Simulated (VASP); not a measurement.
Level of theory: PBEsol GGA, VASP's PBE PAW potentials (set 64) (plane waves; VASP 6.6.1).

VASP input:

### POSCAR
```
BP(110) slab
1.0
  4.5210731823   0.0000000000   0.0000000000
  0.0000000000   3.1968817180   0.0000000000
  0.0000000000   0.0000000000  24.5281106194
P B
6 6
direct
  0.2500000000   0.0000000000   0.6629190000
  0.2500000000   0.0000000000   0.5325840000
  0.7500000000   0.5000000000   0.5977520000
  0.2500000000   0.0000000000   0.4022480000
  0.7500000000   0.5000000000   0.4674160000
  0.7500000000   0.5000000000   0.3370810000
  0.5000000000   0.5000000000   0.6629190000
  0.0000000000   0.0000000000   0.5977520000
  0.5000000000   0.5000000000   0.5325840000
  0.0000000000   0.0000000000   0.4674160000
  0.5000000000   0.5000000000   0.4022480000
  0.0000000000   0.0000000000   0.3370810000
```

### INCAR
```
ALGO = Normal
DIPOL = 0.5 0.5 0.5
EDIFF = 1E-5
EDIFFG = -0.03
ENCUT = 450
GGA = PS
IBRION = 2
IDIPOL = 3
ISIF = 2
ISMEAR = 0
LASPH = T
LCHARG = F
LDIPOL = T
LREAL = F
LWAVE = T
NELM = 100
NELMIN = 4
NSW = 50
PREC = Normal
SIGMA = 0.05
SYSTEM = BP(110) slab
```

File KPOINTS:
```
Automatic mesh
0
G
 5 6 1
```

POTCAR, in this order: P B (PBE.64 set). Program: vasp_std.

The resulting files:

OUTCAR:
```
 ion  position               nearest neighbor table
   1  0.250  0.000  0.663-   8 1.96   7 1.96   7 1.96
   2  0.250  0.000  0.533-   9 1.96   9 1.96  10 1.96   8 1.96
   3  0.750  0.500  0.598-   7 1.96   8 1.96   8 1.96   9 1.96
   4  0.250  0.000  0.402-  12 1.96  11 1.96  11 1.96  10 1.96
   5  0.750  0.500  0.467-  10 1.96  10 1.96  11 1.96   9 1.96
   6  0.750  0.500  0.337-  11 1.96  12 1.96  12 1.96
   7  0.500  0.500  0.663-   3 1.96   1 1.96   1 1.96
   8  0.000  0.000  0.598-   1 1.96   3 1.96   3 1.96   2 1.96
   9  0.500  0.500  0.533-   2 1.96   2 1.96   5 1.96   3 1.96
  10  0.000  0.000  0.467-   5 1.96   5 1.96   2 1.96   4 1.96
  11  0.500  0.500  0.402-   6 1.96   4 1.96   4 1.96   5 1.96
  12  0.000  0.000  0.337-   4 1.96   6 1.96   6 1.96
  LATTYP: Found a simple orthorhombic cell.
 ALAT       =     3.1968817180
 B/A-ratio  =     1.4142134683
 C/A-ratio  =     7.6725111478
 Subroutine PRICEL returns:
 Original cell was already a primitive cell.
 Subroutine GETGRP returns: Found  4 space group operations
The static configuration has the point symmetry C_1h.
 The point group associated with its full space group is C_2v.
The dynamic configuration has the point symmetry C_1h.
 Subroutine INISYM returns: Found  4 space group operations
 Subroutine IBZKPT returns following result:
 Found     12 irreducible k-points:

 Following reciprocal coordinates:
            Coordinates               Weight
  0.000000  0.000000  0.000000      1.000000
  0.200000  0.000000  0.000000      2.000000
  0.400000  0.000000  0.000000      2.000000
  0.000000  0.166667  0.000000      2.000000
  0.200000  0.166667  0.000000      4.000000
  0.400000  0.166667  0.000000      4.000000
  0.000000  0.333333  0.000000      2.000000
  0.200000  0.333333  0.000000      4.000000
  0.400000  0.333333  0.000000      4.000000
  0.000000  0.500000  0.000000      1.000000
  0.200000  0.500000  0.000000      2.000000
...
```

OSZICAR:
```
...
DAV:   5    -0.779292643878E+02   -0.42892E-04   -0.13763E-04   944   0.582E-02    0.223E-02
DAV:   6    -0.779292647737E+02   -0.38590E-06   -0.11358E-05   575   0.192E-02
   5 F= -.77929265E+02 E0= -.77929265E+02  d E =-.378205E+00
       N       E                     dE             d eps       ncg     rms          rms(c)
DAV:   1    -0.779390833400E+02   -0.98190E-02   -0.20024E+01   744   0.235E+01    0.237E+00
DAV:   2    -0.779922436860E+02   -0.53160E-01   -0.82871E-01   944   0.473E+00    0.829E-01
DAV:   3    -0.779873579396E+02    0.48857E-02   -0.44496E-02  1075   0.109E+00    0.560E-01
DAV:   4    -0.779861904912E+02    0.11674E-02   -0.59448E-03   944   0.415E-01    0.275E-01
DAV:   5    -0.779863271881E+02   -0.13670E-03   -0.21458E-03   961   0.226E-01    0.846E-02
DAV:   6    -0.779863233919E+02    0.37963E-05   -0.28776E-04   898   0.846E-02    0.766E-02
DAV:   7    -0.779863155247E+02    0.78672E-05   -0.55820E-05   937   0.351E-02
   6 F= -.77986316E+02 E0= -.77986316E+02  d E =-.570508E-01
       N       E                     dE             d eps       ncg     rms          rms(c)
DAV:   1    -0.780157739900E+02   -0.29451E-01   -0.30322E+00   744   0.907E+00    0.969E-01
DAV:   2    -0.780230822420E+02   -0.73083E-02   -0.11800E-01   944   0.180E+00    0.318E-01
DAV:   3    -0.780224045955E+02    0.67765E-03   -0.62966E-03  1074   0.413E-01    0.208E-01
DAV:   4    -0.780222427221E+02    0.16187E-03   -0.92749E-04   936   0.162E-01    0.782E-02
DAV:   5    -0.780222727484E+02   -0.30026E-04   -0.29006E-04   976   0.824E-02    0.339E-02
DAV:   6    -0.780222729860E+02   -0.23758E-06   -0.28636E-05   762   0.269E-02
   7 F= -.78022273E+02 E0= -.78022273E+02  d E =-.930082E-01
       N       E                     dE             d eps       ncg     rms          rms(c)
DAV:   1    -0.780478166157E+02   -0.25544E-01   -0.20405E+00   744   0.759E+00    0.696E-01
DAV:   2    -0.780539535592E+02   -0.61369E-02   -0.87402E-02   960   0.152E+00    0.259E-01
DAV:   3    -0.780535722030E+02    0.38136E-03   -0.35563E-03  1090   0.312E-01    0.176E-01
DAV:   4    -0.780534020513E+02    0.17015E-03   -0.55029E-04   952   0.124E-01    0.713E-02
DAV:   5    -0.780534073515E+02   -0.53003E-05   -0.14444E-04   945   0.579E-02    0.261E-02
DAV:   6    -0.780534071812E+02    0.17036E-06   -0.54656E-06   568   0.133E-02
   8 F= -.78053407E+02 E0= -.78053407E+02  d E =-.311342E-01
       N       E                     dE             d eps       ncg     rms          rms(c)
DAV:   1    -0.780536375559E+02   -0.23020E-03   -0.23616E-02   758   0.815E-01    0.766E-02
DAV:   2    -0.780537174851E+02   -0.79929E-04   -0.10724E-03   976   0.167E-01    0.273E-02
DAV:   3    -0.780537122925E+02    0.51925E-05   -0.31887E-05   763   0.320E-02    0.183E-02
DAV:   4    -0.780537108476E+02    0.14449E-05   -0.12392E-05   575   0.193E-02
   9 F= -.78053711E+02 E0= -.78053711E+02  d E =-.314379E-01
       N       E                     dE             d eps       ncg     rms          rms(c)
DAV:   1    -0.780667937084E+02   -0.13081E-01   -0.12652E+00   744   0.629E+00    0.507E-01
DAV:   2    -0.780673127589E+02   -0.51905E-03   -0.27386E-02   936   0.858E-01    0.155E-01
DAV:   3    -0.780670090292E+02    0.30373E-03   -0.18766E-03   993   0.213E-01    0.990E-02
DAV:   4    -0.780669264129E+02    0.82616E-04   -0.37350E-04   936   0.943E-02    0.333E-02
DAV:   5    -0.780669292190E+02   -0.28061E-05   -0.60388E-05   945   0.367E-02
  10 F= -.78066929E+02 E0= -.78066929E+02  d E =-.132184E-01
       N       E                     dE             d eps       ncg     rms          rms(c)
DAV:   1    -0.780670868443E+02   -0.16043E-03   -0.17511E-02   772   0.741E-01    0.679E-02
DAV:   2    -0.780670995147E+02   -0.12670E-04   -0.38336E-04   968   0.100E-01    0.180E-02
DAV:   3    -0.780670958598E+02    0.36549E-05   -0.20598E-05   715   0.244E-02    0.106E-02
DAV:   4    -0.780670962949E+02   -0.43508E-06   -0.90516E-06   554   0.154E-02
  11 F= -.78067096E+02 E0= -.78067096E+02  d E =-.133854E-01
       N       E                     dE             d eps       ncg     rms          rms(c)
DAV:   1    -0.780690775840E+02   -0.19817E-02   -0.15188E-01   744   0.206E+00    0.194E-01
DAV:   2    -0.780693994721E+02   -0.32189E-03   -0.52717E-03   936   0.382E-01    0.630E-02
DAV:   3    -0.780693444597E+02    0.55012E-04   -0.24053E-04  1074   0.854E-02    0.425E-02
DAV:   4    -0.780693316103E+02    0.12849E-04   -0.68730E-05   936   0.398E-02    0.159E-02
DAV:   5    -0.780693322627E+02   -0.65242E-06   -0.69222E-06   526   0.150E-02
  12 F= -.78069332E+02 E0= -.78069332E+02  d E =-.223597E-02
       N       E                     dE             d eps       ncg     rms          rms(c)
DAV:   1    -0.780695660053E+02   -0.23439E-03   -0.45683E-02   744   0.113E+00    0.110E-01
DAV:   2    -0.780696689137E+02   -0.10291E-03   -0.16069E-03   952   0.210E-01    0.339E-02
DAV:   3    -0.780696521664E+02    0.16747E-04   -0.65742E-05   978   0.457E-02    0.221E-02
DAV:   4    -0.780696489297E+02    0.32367E-05   -0.19727E-05   629   0.226E-02
  13 F= -.78069649E+02 E0= -.78069649E+02  d E =-.255263E-02
       N       E                     dE             d eps       ncg     rms          rms(c)
DAV:   1    -0.780706052511E+02   -0.95308E-03   -0.10210E-01   744   0.162E+00    0.133E-01
DAV:   2    -0.780709004392E+02   -0.29519E-03   -0.40558E-03   929   0.317E-01    0.583E-02
DAV:   3    -0.780708809350E+02    0.19504E-04   -0.16754E-04  1033   0.723E-02    0.442E-02
DAV:   4    -0.780708751982E+02    0.57368E-05   -0.26750E-05   683   0.267E-02
  14 F= -.78070875E+02 E0= -.78070875E+02  d E =-.122627E-02
       N       E                     dE             d eps       ncg     rms          rms(c)
DAV:   1    -0.780709786161E+02   -0.97681E-04   -0.47260E-02   744   0.110E+00    0.934E-02
DAV:   2    -0.780711127041E+02   -0.13409E-03   -0.18480E-03   937   0.213E-01    0.404E-02
DAV:   3    -0.780711035621E+02    0.91420E-05   -0.74674E-05   992   0.489E-02    0.297E-02
DAV:   4    -0.780711016308E+02    0.19313E-05   -0.11988E-05   568   0.182E-02
  15 F= -.78071102E+02 E0= -.78071102E+02  d E =-.145270E-02
       N       E                     dE             d eps       ncg     rms          rms(c)
DAV:   1    -0.780716332587E+02   -0.52970E-03   -0.60866E-02   744   0.125E+00    0.109E-01
DAV:   2    -0.780718191851E+02   -0.18593E-03   -0.24496E-03   928   0.244E-01    0.468E-02
DAV:   3    -0.780718041626E+02    0.15023E-04   -0.97102E-05  1003   0.540E-02    0.324E-02
DAV:   4    -0.780717993008E+02    0.48619E-05   -0.18495E-05   626   0.234E-02
  16 F= -.78071799E+02 E0= -.78071799E+02  d E =-.697670E-03
       N       E                     dE             d eps       ncg     rms          rms(c)
DAV:   1    -0.780718341162E+02   -0.29954E-04   -0.10315E-02   744   0.518E-01    0.464E-02
DAV:   2    -0.780718649918E+02   -0.30876E-04   -0.40710E-04   944   0.987E-02    0.202E-02
DAV:   3    -0.780718623880E+02    0.26038E-05   -0.14104E-05   630   0.226E-02    0.123E-02
DAV:   4    -0.780718621952E+02    0.19278E-06   -0.62922E-06   519   0.136E-02
  17 F= -.78071862E+02 E0= -.78071862E+02  d E =-.760564E-03
       N       E                     dE             d eps       ncg     rms          rms(c)
DAV:   1    -0.780720124676E+02   -0.15008E-03   -0.59796E-03   744   0.405E-01    0.357E-02
DAV:   2    -0.780720307066E+02   -0.18239E-04   -0.25490E-04   976   0.796E-02    0.149E-02
DAV:   3    -0.780720288509E+02    0.18557E-05   -0.99112E-06   568   0.193E-02    0.944E-03
DAV:   4    -0.780720288631E+02   -0.12225E-07   -0.54094E-06   435   0.126E-02
  18 F= -.78072029E+02 E0= -.78072029E+02  d E =-.166668E-03
```

**OUTCAR**
```
------------------------ aborting loop because EDIFF is reached ----------------------------------------
  FORCE on cell =-STRESS in cart. coord.  units (eV):
  Direction    XX          YY          ZZ          XY          YZ          ZX
  --------------------------------------------------------------------------------------
  Total        1.7555148     -1.5907169     -0.2375466      0.0000000      0.0000000      0.0000000
  in kB        7.9338297     -7.1890463     -1.0735621      0.0000000      0.0000000      0.0000000
  external PRESSURE =      -0.1095929 kB  Pullay stress =       0.0000000 kB
  volume of cell :      354.51
      direct lattice vectors                 reciprocal lattice vectors
     4.521073182  0.000000000  0.000000000     0.221186422  0.000000000  0.000000000
     0.000000000  3.196881718  0.000000000     0.000000000  0.312804817  0.000000000
     0.000000000  0.000000000 24.528110619     0.000000000  0.000000000  0.040769549
 POSITION                                       TOTAL-FORCE (eV/Angst)
 -----------------------------------------------------------------------------------
      1.10891      0.00000     16.40042         0.018815      0.000000     -0.012654
      1.18523      0.00000     13.07356        -0.013265      0.000000      0.013171
      3.46860      1.59844     14.66799         0.002895      0.000000     -0.016241
      1.20806      0.00000      9.86012         0.002895      0.000000      0.016241
      3.44577      1.59844     11.45455        -0.013265      0.000000     -0.013171
      3.36945      1.59844      8.12769         0.018815      0.000000      0.012654
      2.04906      1.59844     15.91559         0.007254      0.000000     -0.012080
      0.04945      0.00000     14.67401        -0.007885      0.000000      0.007471
      2.31116      1.59844     13.05387        -0.007814      0.000000      0.001201
      0.05063      0.00000     11.47424        -0.007814      0.000000     -0.001201
      2.30998      1.59844      9.85410        -0.007885      0.000000     -0.007471
      4.30960      0.00000      8.61252         0.007254      0.000000      0.012080
 -----------------------------------------------------------------------------------
    total drift:                               -0.002163      0.000000      0.000008
  FREE ENERGIE OF THE ION-ELECTRON SYSTEM (eV)
  ---------------------------------------------------
  free  energy   TOTEN  =       -78.0720288631 eV

  energy  without entropy=      -78.0720288628  energy(sigma->0) =      -78.07202886

 reached required accuracy - stopping structural energy minimisation
```
(Selected blocks of OUTCAR.)

### CONTCAR
```
BP(110) slab
   1.00000000000000
     4.5210731823000003    0.0000000000000000    0.0000000000000000
     0.0000000000000000    3.1968817180000002    0.0000000000000000
     0.0000000000000000    0.0000000000000000   24.5281106193999996
  P               B
     6     6
Direct
     0.2452765961680763    0.0000000000000000    0.6686376548999048
     0.2621576435903076    0.0000000000000000    0.5330032785656903
     0.7672066762596446    0.5000000000000000    0.5980074849559450
     0.2672066762596443    0.0000000000000000    0.4019925150440550
     0.7621576435903072    0.5000000000000000    0.4669967214343096
     0.7452765961680762    0.5000000000000000    0.3313623451000953
     0.4532246907383031    0.5000000000000000    0.6488713327159421
     0.0109365812188673    0.0000000000000000    0.5982528969601454
     0.5111978120248015    0.5000000000000000    0.5322002171932320
     0.0111978120248016    0.0000000000000000    0.4677997828067681
     0.5109365812188674    0.5000000000000000    0.4017471030398544
     0.9532246907383030    0.0000000000000000    0.3511286672840581
```

The cell was held fixed (ISIF = 2); only the atoms were relaxed.

The cell is a thin slab with vacuum, built from BP (zinc blende): (110) face.
